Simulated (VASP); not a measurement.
These are revPBE GGA, VASP's PBE PAW potentials (set 64) (plane waves; VASP) values and carry that method's errors.

VASP input:

### INCAR
```
ALGO  =  Normal
EDIFF  =  1E-7
ENCUT  =  520
GGA  =  RE
ISIF  =  2
ISMEAR  =  1
LASPH  =  T
LCHARG  =  F
LMAXMIX  =  4
LREAL  =  F
LWAVE  =  F
NELM  =  100
PREC  =  Accurate
SIGMA  =  0.1
SYSTEM  =  VN
```

POSCAR:
```
VN
1
    0.0000000000     2.0700000000     2.0700000000
    2.0700000000     0.0000000000     2.0700000000
    2.0700000000     2.0700000000     0.0000000000
V N
1 1
Direct
  0.0000000000   0.0000000000   0.0000000000
  0.5000000000   0.5000000000   0.5000000000
```

**KPOINTS**
```
Regular mesh
0
Gamma
  15 15 15
```

POTCAR, in this order: V_sv N (PBE.64 set). Program: vasp_std.

The run wrote:

**OUTCAR**
```
 ion  position               nearest neighbor table
   1  0.000  0.000  0.000-   2 2.07   2 2.07   2 2.07   2 2.07   2 2.07   2 2.07
   2  0.500  0.500  0.500-   1 2.07   1 2.07   1 2.07   1 2.07   1 2.07   1 2.07
  LATTYP: Found a face centered cubic cell.
 ALAT       =     4.1400000000
 Subroutine PRICEL returns:
 Original cell was already a primitive cell.
 Subroutine GETGRP returns: Found 48 space group operations
The static configuration has the point symmetry O_h .
The dynamic configuration has the point symmetry O_h .
 Subroutine INISYM returns: Found 48 space group operations
 Subroutine IBZKPT returns following result:
 Found    120 irreducible k-points:

 Following reciprocal coordinates:
            Coordinates               Weight
  0.000000  0.000000  0.000000      1.000000
  0.066667  0.000000  0.000000      8.000000
  0.133333  0.000000  0.000000      8.000000
  0.200000  0.000000  0.000000      8.000000
  0.266667  0.000000  0.000000      8.000000
  0.333333  0.000000  0.000000      8.000000
  0.400000  0.000000  0.000000      8.000000
  0.466667  0.000000  0.000000      8.000000
  0.066667  0.066667  0.000000      6.000000
...
```

OSZICAR:
```
       N       E                     dE             d eps       ncg     rms          rms(c)
DAV:   1     0.149777813814E+03    0.14978E+03   -0.10049E+04  3120   0.157E+03
DAV:   2    -0.159179907090E+02   -0.16570E+03   -0.16053E+03  3370   0.427E+02
DAV:   3    -0.236503388805E+02   -0.77323E+01   -0.76150E+01  3349   0.943E+01
DAV:   4    -0.237742141418E+02   -0.12388E+00   -0.12125E+00  3595   0.114E+01
DAV:   5    -0.237756020262E+02   -0.13879E-02   -0.13878E-02  3483   0.112E+00    0.290E+01
DAV:   6    -0.196475637992E+02    0.41280E+01   -0.32924E+01  3914   0.727E+01    0.997E+00
DAV:   7    -0.186151791675E+02    0.10324E+01   -0.87640E+00  3618   0.372E+01    0.933E+00
DAV:   8    -0.184840101515E+02    0.13117E+00   -0.81354E-01  3363   0.135E+01    0.130E+00
DAV:   9    -0.184672661589E+02    0.16744E-01   -0.49116E-02  3351   0.323E+00    0.365E-01
DAV:  10    -0.184661130950E+02    0.11531E-02   -0.50615E-03  3864   0.940E-01    0.317E-01
DAV:  11    -0.184658554856E+02    0.25761E-03   -0.22285E-03  3160   0.637E-01    0.154E-01
DAV:  12    -0.184658050470E+02    0.50439E-04   -0.34282E-04  3155   0.264E-01    0.208E-02
DAV:  13    -0.184658056950E+02   -0.64792E-06   -0.54531E-06  3185   0.358E-02    0.818E-03
DAV:  14    -0.184658055075E+02    0.18747E-06   -0.60178E-07  3279   0.104E-02    0.163E-03
DAV:  15    -0.184658054933E+02    0.14193E-07   -0.50205E-08  1575   0.324E-03
   1 F= -.18465805E+02 E0= -.18465377E+02  d E =-.128490E-02
```

### OUTCAR
```
------------------------ aborting loop because EDIFF is reached ----------------------------------------
  FORCE on cell =-STRESS in cart. coord.  units (eV):
  Direction    XX          YY          ZZ          XY          YZ          ZX
  --------------------------------------------------------------------------------------
  Total       -0.0313520     -0.0313520     -0.0313520     -0.0000000     -0.0000000      0.0000000
  in kB       -2.8316185     -2.8316185     -2.8316185     -0.0000000     -0.0000000      0.0000000
  external PRESSURE =      -2.8316185 kB  Pullay stress =       0.0000000 kB
  volume of cell :       17.74
      direct lattice vectors                 reciprocal lattice vectors
     0.000000000  2.070000000  2.070000000    -0.241545894  0.241545894  0.241545894
     2.070000000  0.000000000  2.070000000     0.241545894 -0.241545894  0.241545894
     2.070000000  2.070000000  0.000000000     0.241545894  0.241545894 -0.241545894
  FREE ENERGIE OF THE ION-ELECTRON SYSTEM (eV)
  ---------------------------------------------------
  free  energy   TOTEN  =       -18.4658054933 eV

  energy  without entropy=      -18.4645205970  energy(sigma->0) =      -18.46537719
```
(Selected blocks of OUTCAR.)

File OUTCAR:
```
 val. band max:       11.8209699627   @ k =  -0.4000   0.2667   0.1333

 cond. band min:      11.8283327003   @ k =  -0.3333   0.3333   0.1333


 Fermi energy:        11.8277154016

 k-point     1 :       0.0000    0.0000    0.0000
  band No.  band energies     occupation
      1     -53.6932      2.00000
      2     -27.2818      2.00000
      3     -27.2818      2.00000
      4     -27.2818      2.00000
      5      -6.0710      2.00000
      6       9.6460      2.00000
      7       9.6460      2.00000
      8       9.6460      2.00000
      9      10.3484      2.00000
     10      10.3484      2.00000
     11      10.3484      2.00000
     12      11.3927      2.00000
     13      11.3927      2.00000

 k-point     2 :       0.0667    0.0000    0.0000
  band No.  band energies     occupation
      1     -53.6902      2.00000
      2     -27.3024      2.00000
      3     -27.2836      2.00000
      4     -27.2836      2.00000
      5      -5.9821      2.00000
      6       8.9999      2.00000
      7       9.1339      2.00000
      8       9.1339      2.00000
      9      10.4923      2.00000
     10      10.4923      2.00000
     11      10.7393      2.00000
     12      11.8953      0.09771
     13      11.8953      0.09771

 k-point     3 :       0.1333    0.0000    0.0000
  band No.  band energies     occupation
      1     -53.6819      2.00000
      2     -27.3607      2.00000
      3     -27.2890      2.00000
      4     -27.2890      2.00000
      5      -5.7241      2.00000
      6       7.9101      2.00000
      7       8.3189      2.00000
      8       8.3189      2.00000
      9      10.7306      2.00000
     10      10.7306      2.00000
     11      11.1737      2.00000
     12      12.8596     -0.00000
     13      12.8596     -0.00000

 k-point     4 :       0.2000    0.0000    0.0000
  band No.  band energies     occupation
      1     -53.6697      2.00000
      2     -27.4457      2.00000
      3     -27.2971      2.00000
...
```

The compound is VN in the rock salt structure, which distorts at low temperature. The cell was not relaxed at this level. The run is not spin-polarised, so no magnetic state was tried. VASP warned that the highest band is occupied, so more bands are needed.
